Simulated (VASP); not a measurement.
# PtSe (P4/mmm) in VASP: relaxation of cell and atoms with r2SCAN

Aim: the relaxation of cell and atoms of PtSe with r2SCAN.

Program: VASP 6.6.1. These are calculated values, not measurements. Logs are shortened: lines on timing, memory, paths and dates and some standing lists are left out, and cuts for length are marked.

**1. The cell of the first run**

The structure is tetragonal, space group P4/mmm (No. 123). Conventional cell: a = 3.208 Å, b = 3.208 Å, c = 4.204 Å, α = 90.00°, β = 90.00°, γ = 90.00°. Within 4.3 Å of Pt (site symmetry 4/mmm) lie 8 Se at 3.09 Å and 6 Pt at 3.21 to 4.20 Å. Within 4.3 Å of Se (site symmetry 4/mmm) lie 8 Pt at 3.09 Å and 6 Se at 3.21 to 4.20 Å.

**2. Relaxation of cell and atoms, r2SCAN**

POSCAR reads:

```
PtSe
1.0
    3.2077351364      0.0000000000      0.0000000000
    0.0000000000      3.2077351364      0.0000000000
    0.0000000000      0.0000000000      4.2044242680
Pt Se
1 1
Direct
    0.5000000000      0.5000000000      0.5000000000
    0.0000000000      0.0000000000      0.0000000000
```

INCAR.step1 reads:

```
SYSTEM = PtSe
  PREC = Accurate
  ENCUT = 600
  ISMEAR = 0
  SIGMA = 0.1
  LREAL = .FALSE.
  LASPH = .TRUE.
  NELM = 80
  GGA = PE
  ALGO = Normal
  EDIFF = 1E-4
  LWAVE = .TRUE.
  LCHARG = .FALSE.
```

INCAR.step2 reads:

```
SYSTEM = PtSe
  PREC = Accurate
  ENCUT = 600
  EDIFF = 1E-7
  ISMEAR = 0
  SIGMA = 0.1
  LREAL = .FALSE.
  LASPH = .TRUE.
  NELM = 80
  ALGO = Normal
  ISIF = 3
  LWAVE = .FALSE.
  LCHARG = .FALSE.
  METAGGA = R2SCAN
  LMIXTAU = .TRUE.
  IBRION = 2
  NSW = 90
  EDIFFG = -0.04
  ISTART = 1
```

KPOINTS reads:

```
Automatic mesh
0
G
  6 6 4
  0 0 0
```

Potentials or basis: VASP PAW PBE potentials, release 64 (Pt, Se).

Command:

```bash
$ cat potpaw_PBE.64/Pt/POTCAR potpaw_PBE.64/Se/POTCAR > POTCAR
$ cp INCAR.step1 INCAR
$ mpirun -np 1 vasp_std > vasp.out
$ cp INCAR.step2 INCAR
$ mpirun -np 1 vasp_std > vasp.out
```

OUTCAR:

```text
SYSTEM = PtSe
   PREC = Accurate
   ENCUT = 600
   EDIFF = 1E-7
   ISMEAR = 0
   LREAL = .FALSE.
   LASPH = .TRUE.
   NELM = 80
   ISIF = 3
   METAGGA = R2SCAN
   IBRION = 2
   NSW = 90
   EDIFFG = -0.04
   ISTART = 1

 ion  position               nearest neighbor table
   1  0.500  0.500  0.500-   2 3.09   2 3.09   2 3.09   2 3.09   2 3.09   2 3.09   2 3.09   2 3.09

   2  0.000  0.000  0.000-   1 3.09   1 3.09   1 3.09   1 3.09   1 3.09   1 3.09   1 3.09   1 3.09

  LATTYP: Found a simple tetragonal cell.
 ALAT       =     3.2077351364
 C/A-ratio  =     1.3107142857

  Lattice vectors:

 A1 = (   3.2077351364,   0.0000000000,   0.0000000000)
 A2 = (   0.0000000000,   3.2077351364,   0.0000000000)
 A3 = (   0.0000000000,   0.0000000000,   4.2044242680)

Analysis of symmetry for initial positions (statically):
=====================================================================
 Subroutine PRICEL returns:
 Original cell was already a primitive cell.

 Routine SETGRP: Setting up the symmetry group for a
 simple tetragonal supercell.

 Subroutine GETGRP returns: Found 16 space group operations
 (whereof 16 operations were pure point group operations)
 out of a pool of 16 trial point group operations.

The static configuration has the point symmetry D_4h.

Analysis of symmetry for dynamics (positions and initial velocities):
=====================================================================
 Subroutine PRICEL returns:
 Original cell was already a primitive cell.

 Routine SETGRP: Setting up the symmetry group for a
 simple tetragonal supercell.

 Subroutine GETGRP returns: Found 16 space group operations
 (whereof 16 operations were pure point group operations)
 out of a pool of 16 trial point group operations.

The dynamic configuration has the point symmetry D_4h.

 Subroutine INISYM returns: Found 16 space group operations
 (whereof 16 operations are pure point group operations),
 and found     1 'primitive' translations

----------------------------------------------------------------------------------------

                                     Primitive cell

  volume of cell :      43.2617

  direct lattice vectors                    reciprocal lattice vectors
     3.207735136  0.000000000  0.000000000     0.311746437  0.000000000  0.000000000
     0.000000000  3.207735136  0.000000000     0.000000000  0.311746437  0.000000000
     0.000000000  0.000000000  4.204424268     0.000000000  0.000000000  0.237844693

  length of vectors
     3.207735136  3.207735136  4.204424268     0.311746437  0.311746437  0.237844693

  position of ions in fractional coordinates (direct lattice)
     0.500000000  0.500000000  0.500000000
     0.000000000  0.000000000  0.000000000

  ion indices of the primitive-cell ions
   primitive index   ion index
                 1           1
                 2           2

----------------------------------------------------------------------------------------

 KPOINTS: Automatic mesh

Automatic generation of k-mesh.
 Grid dimensions read from file:
 generate k-points for:    6    6    4

 Generating k-lattice:

  Cartesian coordinates                     Fractional coordinates (reciprocal lattice)
     0.051957740  0.000000000  0.000000000     0.166666667  0.000000000  0.000000000
     0.000000000  0.051957740  0.000000000     0.000000000  0.166666667  0.000000000
     0.000000000  0.000000000  0.059461173     0.000000000  0.000000000  0.250000000

  Length of vectors
     0.051957740  0.051957740  0.059461173

  Shift w.r.t. Gamma in fractional coordinates (k-lattice)
     0.000000000  0.000000000  0.000000000

 Subroutine IBZKPT returns following result:
 ===========================================

 Found     30 irreducible k-points:

 Following reciprocal coordinates:
            Coordinates               Weight
  0.000000  0.000000  0.000000      1.000000
  0.166667  0.000000  0.000000      4.000000
  0.333333  0.000000  0.000000      4.000000
  0.500000  0.000000  0.000000      2.000000
  0.166667  0.166667  0.000000      4.000000
  0.333333  0.166667  0.000000      8.000000
[... 16 lines left out ...]
  0.333333  0.000000  0.500000      4.000000
  0.500000  0.000000  0.500000      2.000000
 [... further k-points ...]
   k-points           NKPTS =     30   k-points in BZ     NKDIM =     30   number of bands    NBANDS=     12
   number of dos      NEDOS =    301   number of ions     NIONS =      2
   total plane-waves  NPLWV =  28224
   dimension x,y,z NGX =    28 NGY =   28 NGZ =   36
   dimension x,y,z NGXF=    56 NGYF=   56 NGZF=   72
   ions per type =               1   1
   NGX,Y,Z   is equivalent  to a cutoff of  14.51, 14.51, 14.23 a.u.
   NGXF,Y,Z  is equivalent  to a cutoff of  29.02, 29.02, 28.47 a.u.
 SYSTEM =  PtSe
   PREC   = accura    normal or accurate (medium, high low for compatibility)
   ISTART =      1    job   : 0-new  1-cont  2-samecut
   ICHARG =      0    charge: 1-file 2-atom 10-const
   ISPIN  =      1    spin polarized calculation?
   LNONCOLLINEAR =      F non collinear calculations
   LSORBIT =      F    spin-orbit coupling
   LASPH  =      T    aspherical Exc in radial PAW
   ENCUT  =  600.0 eV  44.10 Ry    6.64 a.u.   6.41  6.41  8.40*2*pi/ulx,y,z
   NELM   =     80;   NELMIN=  2; NELMDL=  0     # of ELM steps
   EDIFF  = 0.1E-06   stopping-criterion for ELM
   LREAL  =      F    real-space projection
   EDIFFG = -.4E-01   stopping-criterion for IOM
   NSW    =     90    number of steps for IOM
   IBRION =      2    ionic relax: 0-MD 1-quasi-New 2-CG
   NFREE  =      1    steps in history (QN), initial steepest desc. (CG)
   ISIF   =      3    stress and relaxation
   ISYM   =      2    0-nonsym 1-usesym 2-fastsym
   POTIM  = 0.5000    time-step for ionic-motion
   TEBEG  =    0.0;   TEEND  =   0.0 temperature during run
   PSTRESS=    0.0 pullay stress
   NELECT =      16.0000    total number of electrons
   NUPDOWN=      -1.0000    fix difference up-down
   EMIN   =  10.00;   EMAX   =-10.00  energy-range for DOS
   EFERMI =   0.00;   METHOD = LEGACY
   ISMEAR =     0;   SIGMA  =   0.10  broadening in eV -4-tet -1-fermi 0-gaus
   EFERMI_NEDOS =   21; number of points for ismear=-14 and -15
   IALGO  =     38    algorithm
   IMIX   =      4    mixing-type and parameters
     AMIX     =   0.40;   BMIX     =  1.00
     AMIX_MAG =   1.60;   BMIX_MAG =  1.00
  volume/ion in A,a.u.               =      21.63       145.97
  Fermi-wavevector in a.u.,A,eV,Ry     =   1.175115  2.220645 18.788216  1.380895
  Thomas-Fermi vector in A             =   2.311501
   LORBIT       =      0    0 simple, 1 ext, 2 COOP (PROOUT), +10 PAW based schemes
   METAGGA = R2SCAN    functional components
   LHFCALC =     F    Hartree Fock is set to
   AEXX    =    0.0000 exact exchange contribution
   IVDW    =     0    specifies the selected vdW correction
   LEPSILON=     F    determine dielectric tensor
   LRPA    =     F    only Hartree local field effects (RPA)
 conjugate gradient relaxation of ions
 non-spin polarized calculation
 Gauss-broadening in eV      SIGMA  =   0.10
  energy-cutoff  :      600.00
  volume of cell :       43.26
 maximum number of plane-waves:      1465
 NGX is ok and might be reduce to    28
   NGX = 13   NGY = 13   NGZ = 17

--------------------------------------- Ionic step        1  -------------------------------------------

 number of electron      16.0000000 magnetization

 Free energy of the ion-electron system (eV)
  ---------------------------------------------------
  ext. energy  EPLUGINS =         0.00000000
  ---------------------------------------------------
  free energy    TOTEN  =       -64.24646742 eV

  energy without entropy =      -64.24040423  energy(sigma->0) =      -64.24343583

------------------------ aborting loop because EDIFF is reached ----------------------------------------

  FORCE on cell =-STRESS in cart. coord.  units (eV):
  Direction    XX          YY          ZZ          XY          YZ          ZX
  --------------------------------------------------------------------------------------
  -------------------------------------------------------------------------------------
  Total       -4.5893101     -4.5893101     -6.7039129      0.0000000      0.0000000     -0.0000000
  in kB     -169.9630225   -169.9630225   -248.2763813      0.0000000      0.0000000     -0.0000000
  external PRESSURE =    -196.0674755 kB  Pullay stress =       0.0000000 kB
[... 21 lines left out ...]
  energy  without entropy=      -64.2404042300  energy(sigma->0) =      -64.24343583

--------------------------------------- Ionic step        2  -------------------------------------------

 number of electron      15.9999999 magnetization

 E-fermi :  11.9455     XC(G=0): -13.9406

 val. band max:       11.8655276685   @ k =   0.1667   0.1667   0.2500
 cond. band min:      11.9523230504   @ k =   0.5000   0.1667   0.0000
 fundamental gap:      0.0867953819
 Fermi energy:        11.9455407194

 k-point     1 :       0.0000    0.0000    0.0000
  band No.  band energies     occupation
      1      -7.0072      2.00000
      2       5.1393      2.00000
      3       5.3313      2.00000
      4       6.5866      2.00000
      5       8.7078      2.00000
      6       8.7078      2.00000
      7       9.6642      2.00000
      8      11.0043      2.00000
      9      11.0043      2.00000
     10      12.5097      0.00000
     11      20.3276      0.00000
     12      21.5681      0.00000
[... 331 lines left out ...]
 k-point    24 :       0.5000    0.0000    0.5000
  band No.  band energies     occupation
      1      -4.2028      2.00000
      2       3.1679      2.00000
      3       4.7884      2.00000
      4       5.1986      2.00000
      5       7.9604      2.00000
      6       8.5212      2.00000
      7       8.9828      2.00000
      8       9.4381      2.00000
      9      12.9452      0.00000
     10      12.9627      0.00000
     11      22.8048      0.00000
     12      23.0347      0.00000

 [... further k-points ...]

------------------------ aborting loop because EDIFF is reached ----------------------------------------

  FORCE on cell =-STRESS in cart. coord.  units (eV):
  Direction    XX          YY          ZZ          XY          YZ          ZX
  --------------------------------------------------------------------------------------
  -------------------------------------------------------------------------------------
  Total        7.6389711      7.6389711      5.7840734      0.0000000      0.0000000     -0.0000000
  in kB      426.7267551    426.7267551    323.1088111      0.0000000      0.0000000     -0.0000000
  external PRESSURE =     392.1874405 kB  Pullay stress =       0.0000000 kB
[... 237 lines left out ...]
  energy  without entropy=      -65.1265227780  energy(sigma->0) =      -65.13036393

--------------------------------------- Ionic step        9  -------------------------------------------

 number of electron      16.0000001 magnetization

 Free energy of the ion-electron system (eV)
  ---------------------------------------------------
  ext. energy  EPLUGINS =         0.00000000
  ---------------------------------------------------
  free energy    TOTEN  =       -65.16479871 eV

  energy without entropy =      -65.15853913  energy(sigma->0) =      -65.16166892

 E-fermi :   9.0240     XC(G=0): -12.8881

 val. band max:        9.0078593837   @ k =   0.1667   0.1667   0.2500
 cond. band min:       9.0411731874   @ k =   0.5000   0.1667   0.0000
 fundamental gap:      0.0333138036
 Fermi energy:         9.0240437098

 k-point     1 :       0.0000    0.0000    0.0000
  band No.  band energies     occupation
      1      -7.8999      2.00000
      2       4.1518      2.00000
      3       4.1764      2.00000
      4       6.5413      2.00000
      5       6.5413      2.00000
      6       6.5887      2.00000
      7       6.6338      2.00000
      8       7.0105      2.00000
      9       7.0105      2.00000
     10       9.1231      0.16127
     11      17.7969      0.00000
     12      17.8228      0.00000
[... 331 lines left out ...]
 k-point    24 :       0.5000    0.0000    0.5000
  band No.  band energies     occupation
      1      -5.6611      2.00000
      2       2.5579      2.00000
      3       2.7128      2.00000
      4       4.1016      2.00000
      5       5.7161      2.00000
      6       5.7725      2.00000
      7       6.7348      2.00000
      8       7.4815      2.00000
      9       8.6534      2.00000
     10       9.5635      0.00000
     11      19.0954      0.00000
     12      19.7988      0.00000

 [... further k-points ...]

------------------------ aborting loop because EDIFF is reached ----------------------------------------

  FORCE on cell =-STRESS in cart. coord.  units (eV):
  Direction    XX          YY          ZZ          XY          YZ          ZX
  --------------------------------------------------------------------------------------
  -------------------------------------------------------------------------------------
  Total       -0.0109800     -0.0109800     -0.0176504      0.0000000      0.0000000      0.0000000
  in kB       -0.5201568     -0.5201568     -0.8361551      0.0000000      0.0000000      0.0000000
  external PRESSURE =      -0.6254896 kB  Pullay stress =       0.0000000 kB
[... 17 lines left out ...]
  FREE ENERGIE OF THE ION-ELECTRON SYSTEM (eV)
  ---------------------------------------------------
  free  energy   TOTEN  =       -65.1647987104 eV

  energy  without entropy=      -65.1585391301  energy(sigma->0) =      -65.16166892

 reached required accuracy - stopping structural energy minimisation
```

It took 7.8 min on 1 thread of AMD EPYC 7R13 (Zen 3), shared host; peak memory 0.17 GiB.

Results:

```yaml
Free_energy: -65.1648 eV
Relaxed_volume: 16.91 Å³/atom
Relaxed_cell: a = 3.210 Å, b = 3.210 Å, c = 3.282 Å, α = 90.00°, β = 90.00°, γ = 90.00°
Space_group_after_relaxing_to_0.1_Å: Pm-3m (No. 221)
Energy_gained_by_relaxing: 459.2 meV/atom
Ionic_steps: 9
Pressure_after_relaxing: -0.1 GPa
Band_gap_on_the_k_mesh: zero (bands 8 and 9 overlap by 3.96 eV)
```

Step by step:
| step | energy change (eV) | largest force (eV/Å) | pressure (GPa) | volume (Å³) |
| --- | --- | --- | --- | --- |
| 1 | 0.0000 | 0.0000 | -19.61 | 43.26 |
| 2 | -0.2899 | 0.0000 | 39.22 | 28.68 |
| 3 | -0.7934 | 0.0000 | 0.02 | 33.89 |
| 4 | -0.7941 | 0.0000 | 0.81 | 33.72 |
| 5 | -0.8517 | 0.0000 | 0.84 | 33.68 |
| 6 | -0.9135 | 0.0000 | 2.50 | 33.29 |
| 7 | -0.9133 | 0.0000 | 2.81 | 33.22 |
| 8 | -0.8877 | 0.0000 | -6.00 | 35.35 |
| 9 | -0.9183 | 0.0000 | -0.06 | 33.82 |

Final structure:
```
Pt Se
1.0
     3.20990    0.00000    0.00000
     0.00000    3.20990    0.00000
     0.00000    0.00000    3.28242
Pt Se
1 1
Cartesian
  1.6050 1.6050 1.6412
  3.2099 0.0000 3.2824
```

Caveat: the k points lie up to 0.48 Å⁻¹ apart in the final cell, too coarse for converged energies and pressures of a metal; the volume moved by over 15 % at a fixed basis, so the end points are rough; the PAW data sets were made with another functional, which shifts forces and pressure a little; spin-orbit coupling is left out, which moves the levels of the heavy elements.

The gap in the log of VASP goes by the Fermi energy; the results here count the filled bands.